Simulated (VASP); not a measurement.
All values below come from vdW-DF-cx, VASP's PBE PAW potentials (set 64) (plane waves; VASP).

Input for VASP

**INCAR**
```
SYSTEM = Cr
PREC = Accurate
ENCUT = 520
EDIFF = 1E-6
NELM = 100
ALGO = Normal
LREAL = .FALSE.
LASPH = .TRUE.
ISMEAR = 1
SIGMA = 0.1
GGA = CX
LUSE_VDW = .TRUE.
AGGAC = 0.0
LMAXMIX = 4
ISPIN = 2
MAGMOM = 1.5 -1.5
LORBIT = 10
LWAVE = .FALSE.
LCHARG = .FALSE.
IBRION = 2
ISIF = 3
NSW = 60
EDIFFG = -0.01
```

File POSCAR:
```
Cr
1
    2.8800000000     0.0000000000     0.0000000000
    0.0000000000     2.8800000000     0.0000000000
    0.0000000000     0.0000000000     2.8800000000
Cr
2
Direct
  0.0000000000   0.0000000000   0.0000000000
  0.5000000000   0.5000000000   0.5000000000
```

KPOINTS:
```
Automatic mesh
0
Gamma
11 11 11
0 0 0
```

POTCAR, in this order: Cr_pv (PBE.64 set). Program: vasp_std.

The resulting files:

File OSZICAR:
```
       N       E                     dE             d eps       ncg     rms          rms(c)
DAV:   1     0.235045236026E+03    0.23505E+03   -0.14285E+04  3600   0.182E+03
DAV:   2    -0.883268472738E+01   -0.24388E+03   -0.24226E+03  3808   0.500E+02
DAV:   3    -0.169750092930E+02   -0.81423E+01   -0.80590E+01  4648   0.104E+02
DAV:   4    -0.170813971567E+02   -0.10639E+00   -0.10630E+00  4312   0.121E+01
DAV:   5    -0.170836701588E+02   -0.22730E-02   -0.22730E-02  4920   0.140E+00    0.189E+01
DAV:   6    -0.137813650876E+02    0.33023E+01   -0.20604E+01  3952   0.546E+01    0.507E+00
DAV:   7    -0.137968319536E+02   -0.15467E-01   -0.30976E-01  3968   0.781E+00    0.296E+00
DAV:   8    -0.137938587499E+02    0.29732E-02   -0.21644E-02  4552   0.180E+00    0.116E+00
DAV:   9    -0.137852928427E+02    0.85659E-02   -0.26573E-02  4472   0.146E+00    0.310E-01
DAV:  10    -0.137861445825E+02   -0.85174E-03   -0.22601E-03  5056   0.526E-01    0.149E-01
DAV:  11    -0.137864217479E+02   -0.27717E-03   -0.22786E-03  4984   0.280E-01    0.110E-01
DAV:  12    -0.137866790369E+02   -0.25729E-03   -0.58438E-03  4592   0.485E-01    0.421E-02
DAV:  13    -0.137867043121E+02   -0.25275E-04   -0.18058E-04  4384   0.123E-01    0.289E-02
DAV:  14    -0.137867155314E+02   -0.11219E-04   -0.17090E-04  4520   0.736E-02    0.146E-02
DAV:  15    -0.137867198591E+02   -0.43277E-05   -0.11531E-04  4568   0.627E-02    0.225E-03
DAV:  16    -0.137867199886E+02   -0.12951E-06   -0.34061E-06  3288   0.169E-02
   1 F= -.13786720E+02 E0= -.13786968E+02  d E =-.137867E+02  mag=    -0.0000
       N       E                     dE             d eps       ncg     rms          rms(c)
DAV:   1    -0.206322635159E+02   -0.68455E+01   -0.15184E+02  3600   0.177E+02    0.283E+01
DAV:   2    -0.139141374668E+02    0.67181E+01   -0.34238E+01  3744   0.761E+01    0.669E+00
DAV:   3    -0.137985499409E+02    0.11559E+00   -0.77511E-01  4080   0.936E+00    0.459E+00
DAV:   4    -0.137458291747E+02    0.52721E-01   -0.63975E-02  3840   0.364E+00    0.281E+00
DAV:   5    -0.137367580919E+02    0.90711E-02   -0.39075E-02  4384   0.191E+00    0.318E-01
DAV:   6    -0.137379522390E+02   -0.11941E-02   -0.98082E-03  4256   0.809E-01    0.255E-01
DAV:   7    -0.137388048366E+02   -0.85260E-03   -0.10580E-02  4800   0.952E-01    0.171E-01
DAV:   8    -0.137393454679E+02   -0.54063E-03   -0.63408E-03  4544   0.636E-01    0.134E-01
DAV:   9    -0.137395753626E+02   -0.22989E-03   -0.13919E-03  4672   0.311E-01    0.120E-01
DAV:  10    -0.137403859618E+02   -0.81060E-03   -0.89403E-02  4720   0.261E+00    0.659E-02
DAV:  11    -0.137403870398E+02   -0.10781E-05   -0.58086E-03  4592   0.787E-01    0.259E-02
DAV:  12    -0.137404136077E+02   -0.26568E-04   -0.83430E-04  4960   0.292E-01    0.165E-02
DAV:  13    -0.137404158504E+02   -0.22427E-05   -0.17166E-04  4528   0.112E-01    0.115E-02
DAV:  14    -0.137404149491E+02    0.90130E-06   -0.22288E-04  4656   0.128E-01    0.571E-03
DAV:  15    -0.137404157957E+02   -0.84658E-06   -0.15505E-05  4208   0.519E-02    0.188E-03
DAV:  16    -0.137404159524E+02   -0.15672E-06   -0.30676E-06  2416   0.160E-02
   2 F= -.13740416E+02 E0= -.13739751E+02  d E =0.463040E-01  mag=    -0.0000
       N       E                     dE             d eps       ncg     rms          rms(c)
DAV:   1    -0.160733964655E+02   -0.23330E+01   -0.51068E+01  3728   0.112E+02    0.118E+01
DAV:   2    -0.139075655729E+02    0.21658E+01   -0.14691E+01  3776   0.419E+01    0.169E+00
DAV:   3    -0.138642956879E+02    0.43270E-01   -0.16624E-01  3632   0.502E+00    0.108E+00
DAV:   4    -0.138477669435E+02    0.16529E-01   -0.36297E-02  3792   0.243E+00    0.206E-01
DAV:   5    -0.138474077583E+02    0.35919E-03   -0.41960E-03  4016   0.764E-01    0.105E-01
DAV:   6    -0.138474032470E+02    0.45113E-05   -0.60490E-04  3888   0.226E-01    0.562E-02
DAV:   7    -0.138473624766E+02    0.40770E-04   -0.12869E-04  4128   0.111E-01    0.687E-03
DAV:   8    -0.138473606700E+02    0.18067E-05   -0.99515E-06  4976   0.257E-02    0.834E-03
DAV:   9    -0.138473609235E+02   -0.25354E-06   -0.18934E-07  1792   0.486E-03
   3 F= -.13847361E+02 E0= -.13846997E+02  d E =-.606409E-01  mag=    -0.0000
       N       E                     dE             d eps       ncg     rms          rms(c)
DAV:   1    -0.138590097349E+02   -0.11649E-01   -0.25519E-01  3712   0.763E+00    0.911E-01
DAV:   2    -0.138481387798E+02    0.10871E-01   -0.69075E-02  3792   0.299E+00    0.153E-01
DAV:   3    -0.138479430784E+02    0.19570E-03   -0.51946E-04  3744   0.267E-01    0.928E-02
DAV:   4    -0.138478463048E+02    0.96774E-04   -0.18656E-04  3760   0.174E-01    0.147E-02
DAV:   5    -0.138478435117E+02    0.27931E-05   -0.37460E-05  3776   0.756E-02    0.974E-03
DAV:   6    -0.138478415659E+02    0.19458E-05   -0.55104E-06  3760   0.266E-02    0.217E-03
DAV:   7    -0.138478416218E+02   -0.55886E-07   -0.63216E-07  1792   0.104E-02
   4 F= -.13847842E+02 E0= -.13847458E+02  d E =-.611216E-01  mag=    -0.0000
       N       E                     dE             d eps       ncg     rms          rms(c)
DAV:   1    -0.138485457413E+02   -0.70418E-03   -0.16164E-02  3728   0.193E+00    0.229E-01
DAV:   2    -0.138478513463E+02    0.69439E-03   -0.45640E-03  3776   0.764E-01    0.382E-02
DAV:   3    -0.138478387205E+02    0.12626E-04   -0.36812E-05  3664   0.777E-02    0.225E-02
DAV:   4    -0.138478333755E+02    0.53450E-05   -0.11948E-05  3696   0.444E-02    0.385E-03
DAV:   5    -0.138478335206E+02   -0.14517E-06   -0.23070E-06  2480   0.190E-02
   5 F= -.13847834E+02 E0= -.13847456E+02  d E =-.611135E-01  mag=    -0.0000
       N       E                     dE             d eps       ncg     rms          rms(c)
DAV:   1    -0.138478376707E+02   -0.42952E-05   -0.34890E-05  3728   0.896E-02    0.115E-02
DAV:   2    -0.138478359809E+02    0.16898E-05   -0.11908E-05  3808   0.391E-02    0.205E-03
DAV:   3    -0.138478359456E+02    0.35249E-07   -0.86653E-08  1792   0.387E-03
   6 F= -.13847836E+02 E0= -.13847457E+02  d E =-.242500E-05  mag=     0.0000
       N       E                     dE             d eps       ncg     rms          rms(c)
DAV:   1    -0.138478426271E+02   -0.66462E-05   -0.89561E-05  3712   0.144E-01    0.170E-02
DAV:   2    -0.138478389603E+02    0.36668E-05   -0.24830E-05  3776   0.565E-02    0.281E-03
DAV:   3    -0.138478388926E+02    0.67694E-07   -0.17650E-07  1792   0.554E-03
   7 F= -.13847839E+02 E0= -.13847460E+02  d E =-.537199E-05  mag=    -0.0000
       N       E                     dE             d eps       ncg     rms          rms(c)
DAV:   1    -0.138478389460E+02    0.14304E-07   -0.30159E-07  1792   0.881E-03    0.879E-04
DAV:   2    -0.138478389311E+02    0.14897E-07   -0.60434E-08  1792   0.295E-03
   8 F= -.13847839E+02 E0= -.13847460E+02  d E =-.384939E-07  mag=     0.0000
       N       E                     dE             d eps       ncg     rms          rms(c)
DAV:   1    -0.138478393311E+02   -0.38509E-06   -0.14934E-06  1792   0.193E-02    0.213E-03
DAV:   2    -0.138478392770E+02    0.54144E-07   -0.27491E-07  1792   0.670E-03
   9 F= -.13847839E+02 E0= -.13847460E+02  d E =-.384340E-06  mag=    -0.0000
       N       E                     dE             d eps       ncg     rms          rms(c)
DAV:   1    -0.138478402135E+02   -0.88241E-06   -0.59081E-06  3600   0.378E-02    0.440E-03
DAV:   2    -0.138478399740E+02    0.23949E-06   -0.14789E-06  1824   0.144E-02
  10 F= -.13847840E+02 E0= -.13847461E+02  d E =-.108140E-05  mag=     0.0000
       N       E                     dE             d eps       ncg     rms          rms(c)
DAV:   1    -0.138478423096E+02   -0.20960E-05   -0.24812E-05  3632   0.774E-02    0.890E-03
DAV:   2    -0.138478413381E+02    0.97149E-06   -0.65393E-06  3760   0.288E-02
  11 F= -.13847841E+02 E0= -.13847462E+02  d E =-.244543E-05  mag=    -0.0000
```

### OUTCAR
```
------------------------ aborting loop because EDIFF is reached ----------------------------------------
  FORCE on cell =-STRESS in cart. coord.  units (eV):
  Direction    XX          YY          ZZ          XY          YZ          ZX
  --------------------------------------------------------------------------------------
  Total       -0.0154690     -0.0154690     -0.0154690      0.0000000      0.0000000      0.0000000
  in kB       -1.1098877     -1.1098877     -1.1098877      0.0000000      0.0000000      0.0000000
  external PRESSURE =      -1.1098877 kB  Pullay stress =       0.0000000 kB
  volume of cell :       22.33
      direct lattice vectors                 reciprocal lattice vectors
     2.815988552 -0.000000000  0.000000000     0.355115080  0.000000000  0.000000000
    -0.000000000  2.815988552 -0.000000000     0.000000000  0.355115080  0.000000000
    -0.000000000 -0.000000000  2.815988552    -0.000000000  0.000000000  0.355115080
 POSITION                                       TOTAL-FORCE (eV/Angst)
 -----------------------------------------------------------------------------------
      0.00000      0.00000      0.00000        -0.000000     -0.000000     -0.000000
      1.40799      1.40799      1.40799         0.000000      0.000000      0.000000
 -----------------------------------------------------------------------------------
    total drift:                                0.000000      0.000000     -0.000000
  FREE ENERGIE OF THE ION-ELECTRON SYSTEM (eV)
  ---------------------------------------------------
  free  energy   TOTEN  =       -13.8478413381 eV

  energy  without entropy=      -13.8467037657  energy(sigma->0) =      -13.84746215

 total charge

# of ion       s       p       d       tot
------------------------------------------
    1        0.438   6.429   4.263  11.131
    2        0.438   6.429   4.263  11.131
--------------------------------------------------
tot          0.876  12.859   8.526  22.261

 magnetization (x)

# of ion       s       p       d       tot
------------------------------------------
    1       -0.000  -0.000  -0.001  -0.001
    2        0.000   0.000   0.001   0.001
--------------------------------------------------
tot          0.000   0.000   0.000   0.000

 reached required accuracy - stopping structural energy minimisation
```
(Selected blocks of OUTCAR.)

File CONTCAR:
```
Cr
   1.00000000000000
     2.8159885524582693   -0.0000000000000000    0.0000000000000000
    -0.0000000000000000    2.8159885524582693   -0.0000000000000000
    -0.0000000000000000   -0.0000000000000000    2.8159885524582693
  Cr
     2
Direct
     0.0000000000000000    0.0000000000000000    0.0000000000000000
     0.5000000000000000    0.5000000000000000    0.5000000000000000
```

**OUTCAR**
```
 val. band max:       11.2769908595   @ k =   0.1818   0.1818   0.0909

 cond. band min:      11.2993733966   @ k =   0.3636   0.0000   0.0000


 Fermi energy:        11.2855584524

 spin component 1

 k-point     1 :       0.0000    0.0000    0.0000
  band No.  band energies     occupation
      1     -31.9354      1.00000
      2     -31.9354      1.00000
      3     -31.9354      1.00000
      4     -31.2325      1.00000
      5     -31.2325      1.00000
      6     -31.2325      1.00000
      7       3.3497      1.00000
      8       6.7874      1.00000
      9       6.7874      1.00000
     10      10.3480      1.00000
     11      10.3480      1.00000
     12      10.3480      1.00000
     13      12.4982     -0.00000
     14      12.4982     -0.00000
     15      13.8754      0.00000
     16      13.8754      0.00000

 k-point     2 :       0.0909    0.0000    0.0000
  band No.  band energies     occupation
      1     -31.9366      1.00000
      2     -31.9203      1.00000
      3     -31.9203      1.00000
      4     -31.2631      1.00000
      5     -31.2459      1.00000
      6     -31.2459      1.00000
      7       3.5374      1.00000
      8       6.8848      1.00000
      9       6.8988      1.00000
     10      10.3395      1.00000
     11      10.3395      1.00000
     12      10.4121      1.00000
     13      12.3624     -0.00000
     14      12.5496     -0.00000
     15      13.6297      0.00000
     16      13.6297      0.00000

 k-point     3 :       0.1818    0.0000    0.0000
  band No.  band energies     occupation
      1     -31.9365      1.00000
      2     -31.8766      1.00000
      3     -31.8766      1.00000
      4     -31.3480      1.00000
      5     -31.2850      1.00000
      6     -31.2850      1.00000
      7       4.0808      1.00000
      8       7.1729      1.00000
      9       7.1944      1.00000
     10      10.3292      1.00000
     11      10.3292      1.00000
...
```

Energy and stress use the plane-wave basis of the starting cell.

The crystal is bcc Cr, started with antiferromagnetic moments. This run relaxes it, and the moments vanish (0.001 μB per atom at the end), so the final cell and energy are those of a non-magnetic state. Symmetry was kept, so distortions that lower it aren't found.
